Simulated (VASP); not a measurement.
These are revTPSS meta-GGA, VASP's PBE PAW potentials (set 64) (plane waves; VASP) values and carry that method's errors.

VASP ran on this input.

**INCAR**
```
SYSTEM = Ca
PREC = Accurate; ENCUT = 520; LREAL = .FALSE.
LASPH = .TRUE.
EDIFF = 1E-6; NELM = 100; ALGO = Normal
LMIXTAU = .TRUE.
ISMEAR = 1; SIGMA = 0.1
METAGGA = RTPSS
IBRION = 2; NSW = 60; ISIF = 3
EDIFFG = -0.01
LWAVE = .FALSE.; LCHARG = .FALSE.
```

**KPOINTS**
```
Regular mesh
0
Gamma
10 10 10
```

### POSCAR
```
Ca
1.0
  0.0000000000   2.7637295949   2.7637295949
  2.7637295949   0.0000000000   2.7637295949
  2.7637295949   2.7637295949   0.0000000000
Ca
1
Cartesian
  0.0000000000   0.0000000000   0.0000000000
```

POTCAR, in this order: Ca_sv (PBE.64 set). Program: vasp_std.

What VASP printed:

OUTCAR:
```
 ion  position               nearest neighbor table
   1  0.000  0.000  0.000-
  LATTYP: Found a face centered cubic cell.
 ALAT       =     5.5274591898
 Subroutine PRICEL returns:
 Original cell was already a primitive cell.
 Subroutine GETGRP returns: Found 48 space group operations
The static configuration has the point symmetry O_h .
The dynamic configuration has the point symmetry O_h .
 Subroutine INISYM returns: Found 48 space group operations
 Subroutine IBZKPT returns following result:
 Found     47 irreducible k-points:

 Following reciprocal coordinates:
            Coordinates               Weight
  0.000000  0.000000  0.000000      1.000000
  0.100000  0.000000  0.000000      8.000000
  0.200000  0.000000  0.000000      8.000000
  0.300000  0.000000  0.000000      8.000000
  0.400000  0.000000  0.000000      8.000000
  0.500000  0.000000  0.000000      4.000000
  0.100000  0.100000  0.000000      6.000000
  0.200000  0.100000  0.000000     24.000000
  0.300000  0.100000  0.000000     24.000000
  0.400000  0.100000  0.000000     24.000000
...
```

File OSZICAR:
```
       N       E                     dE             d eps       ncg     rms          rms(c)
DAV:   1     0.693333310905E+02    0.69333E+02   -0.71708E+03  1290   0.845E+03
DAV:   2    -0.145238049686E+02   -0.83857E+02   -0.83447E+02   942   0.301E+02
DAV:   3    -0.195000304095E+02   -0.49762E+01   -0.48650E+01  1667   0.852E+01
DAV:   4    -0.200388183522E+02   -0.53879E+00   -0.52613E+00  1254   0.257E+01
DAV:   5    -0.202813339308E+02   -0.24252E+00   -0.23928E+00  1572   0.151E+01    0.862E+00
DAV:   6    -0.755191341628E+00    0.19526E+02   -0.18597E+01  1294   0.262E+01    0.511E+00
DAV:   7    -0.257429242107E+01   -0.18191E+01   -0.44706E+00  1387   0.260E+01    0.477E+00
DAV:   8    -0.251119082089E+01    0.63102E-01   -0.29941E-01  1002   0.804E+00    0.470E+00
DAV:   9    -0.239187156163E+01    0.11932E+00   -0.25139E-01   866   0.806E+00    0.504E+00
DAV:  10    -0.220168252914E+01    0.19019E+00   -0.76969E-01   853   0.130E+01    0.112E+00
DAV:  11    -0.234336318365E+01   -0.14168E+00   -0.31365E-01   899   0.783E+00    0.780E-01
DAV:  12    -0.232579568079E+01    0.17568E-01   -0.25774E-02  1184   0.169E+00    0.745E-01
DAV:  13    -0.233785683310E+01   -0.12061E-01   -0.40345E-02  1073   0.191E+00    0.255E-01
DAV:  14    -0.234472327896E+01   -0.68664E-02   -0.89781E-03  1385   0.893E-01    0.278E-01
DAV:  15    -0.234917094697E+01   -0.44477E-02   -0.40457E-03  1203   0.988E-01    0.400E-02
DAV:  16    -0.234954129053E+01   -0.37034E-03   -0.83238E-04  1350   0.283E-01    0.389E-02
DAV:  17    -0.234966737622E+01   -0.12609E-03   -0.98049E-04   894   0.510E-01    0.123E-01
DAV:  18    -0.234978370149E+01   -0.11633E-03   -0.26643E-04   895   0.247E-01    0.471E-02
DAV:  19    -0.234994000286E+01   -0.15630E-03   -0.71384E-05   899   0.119E-01    0.282E-02
DAV:  20    -0.234987367986E+01    0.66323E-04   -0.67084E-05   889   0.126E-01    0.962E-03
DAV:  21    -0.234996153275E+01   -0.87853E-04   -0.29143E-05   887   0.757E-02    0.168E-03
DAV:  22    -0.234996463750E+01   -0.31048E-05   -0.20799E-06  1046   0.184E-02    0.128E-03
DAV:  23    -0.234996614002E+01   -0.15025E-05   -0.96798E-07   813   0.132E-02    0.788E-04
DAV:  24    -0.234996776467E+01   -0.16246E-05   -0.37889E-07   484   0.767E-03    0.404E-04
DAV:  25    -0.234996760259E+01    0.16208E-06   -0.16527E-07   480   0.394E-03
   1 F= -.23499676E+01 E0= -.23500346E+01  d E =-.234997E+01
```

### OUTCAR
```
------------------------ aborting loop because EDIFF is reached ----------------------------------------
  FORCE on cell =-STRESS in cart. coord.  units (eV):
  Direction    XX          YY          ZZ          XY          YZ          ZX
  --------------------------------------------------------------------------------------
  Total       -0.0002674     -0.0002674     -0.0002674      0.0000000      0.0000000      0.0000000
  in kB       -0.0101461     -0.0101461     -0.0101461      0.0000000      0.0000000      0.0000000
  external PRESSURE =      -0.0101461 kB  Pullay stress =       0.0000000 kB
  volume of cell :       42.22
      direct lattice vectors                 reciprocal lattice vectors
     0.000000000  2.763729595  2.763729595    -0.180914949  0.180914949  0.180914949
     2.763729595  0.000000000  2.763729595     0.180914949 -0.180914949  0.180914949
     2.763729595  2.763729595  0.000000000     0.180914949  0.180914949 -0.180914949
 POSITION                                       TOTAL-FORCE (eV/Angst)
 -----------------------------------------------------------------------------------
      0.00000      0.00000      0.00000         0.000000      0.000000     -0.000000
 -----------------------------------------------------------------------------------
    total drift:                               -0.000000     -0.000000     -0.000000
  FREE ENERGIE OF THE ION-ELECTRON SYSTEM (eV)
  ---------------------------------------------------
  free  energy   TOTEN  =        -2.3499676026 eV

  energy  without entropy=       -2.3501685414  energy(sigma->0) =       -2.35003458

 reached required accuracy - stopping structural energy minimisation
```
(Selected blocks of OUTCAR.)

### OUTCAR
```
 val. band max:        2.0084190212   @ k =  -0.3000   0.4000   0.1000

 cond. band min:       2.0744368872   @ k =  -0.4000   0.2000   0.0000


 Fermi energy:         2.0104811435

 k-point     1 :       0.0000    0.0000    0.0000
  band No.  band energies     occupation
      1     -40.8989      2.00000
      2     -21.2600      2.00000
      3     -21.2600      2.00000
      4     -21.2600      2.00000
      5      -2.0224      2.00000
      6       4.4949      0.00000
      7       4.4949      0.00000
      8       4.4949      0.00000
      9       5.6228      0.00000

 k-point     2 :       0.1000    0.0000    0.0000
  band No.  band energies     occupation
      1     -40.8977      2.00000
      2     -21.2731      2.00000
      3     -21.2618      2.00000
      4     -21.2618      2.00000
      5      -1.8528      2.00000
      6       4.2955      0.00000
      7       4.5589      0.00000
      8       4.5589      0.00000
      9       5.5654      0.00000

 k-point     3 :       0.2000    0.0000    0.0000
  band No.  band energies     occupation
      1     -40.8945      2.00000
      2     -21.3071      2.00000
      3     -21.2665      2.00000
      4     -21.2665      2.00000
      5      -1.3604      2.00000
      6       3.8005     -0.00000
      7       4.6487      0.00000
      8       4.6487      0.00000
      9       5.5364      0.00000

 k-point     4 :       0.3000    0.0000    0.0000
  band No.  band energies     occupation
      1     -40.8906      2.00000
      2     -21.3488      2.00000
      3     -21.2723      2.00000
      4     -21.2723      2.00000
      5      -0.5975      2.00000
      6       3.1553     -0.00000
      7       4.5700      0.00000
      8       4.5700      0.00000
      9       5.7849      0.00000

 k-point     5 :       0.4000    0.0000    0.0000
  band No.  band energies     occupation
      1     -40.8874      2.00000
      2     -21.3822      2.00000
      3     -21.2770      2.00000
...
```

The compound is Ca in the fcc structure. It was relaxed first. The start is the result of an earlier pass.
